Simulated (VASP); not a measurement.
VASP runs on MnSb (NiAs type) share one base input (PBE GGA, plane waves, VASP's PBE PAW potentials (set 64)) and change the settings named in each case.

### INCAR
```
SYSTEM = MnSb
PREC = Accurate; ENCUT = 400; LREAL = .FALSE.
LASPH = .TRUE.
EDIFF = 1E-6; NELM = 100; ALGO = Normal
LMAXMIX = 4
ISMEAR = 1; SIGMA = 0.1
GGA = PE
MAGMOM = 3.6 3.6 0.0 0.0
ISPIN = 2
ISIF = 2
LWAVE = .FALSE.; LCHARG = .FALSE.; LORBIT = 10
```

**KPOINTS**
```
Automatic mesh
0
G
8 8 5
```

### POSCAR
```
MnSb
1.0
  2.1063000000  -3.6482190000   0.0000000000
  2.1063000000   3.6482190000   0.0000000000
  0.0000000000   0.0000000000   5.9058000000
Mn Sb
2 2
Cartesian
  0.0000000000   0.0000000000   2.9529000000
  0.0000000000   0.0000000000   0.0000000000
  2.1063000000   1.2160754321   1.4764500000
  2.1063000000  -1.2160754321   4.4293500000
```

POTCAR, in this order: Mn_pv Sb (PBE.64 set). Program: vasp_std.

```csv
change,pressure (GPa),electronic steps
base run,-5.37,15
EDIFF = 1E-2,-0.75,10
EDIFF = 1E-3,-5.05,12
EDIFF = 1E-4,-5.73,13
EDIFF = 1E-5,-5.38,15
EDIFF = 1E-8,-5.42,21
```

At EDIFF = 1E-2 to 1E-4 the runs stop before the density has settled, so their pressures differ from the base run's by leftover SCF error, which needn't shrink steadily from row to row.

The moments were started parallel, and other spin orders were not tried in this run. Unless said otherwise, spin-orbit coupling is left out, though it shifts the bands of the heavy elements here. The base run's pressure lies -0.36 GPa from that at 750 eV (Pulay error).

Left out are runs that ran out of time, are held back, or changed the cell or the kind of run, fixed moments of cells without a moment, rows past the twelfth, gaps on odd meshes, pressures of charged cells and columns that move by less than the noise.

The compound is MnSb in the NiAs type structure. The cell was not relaxed at this level.
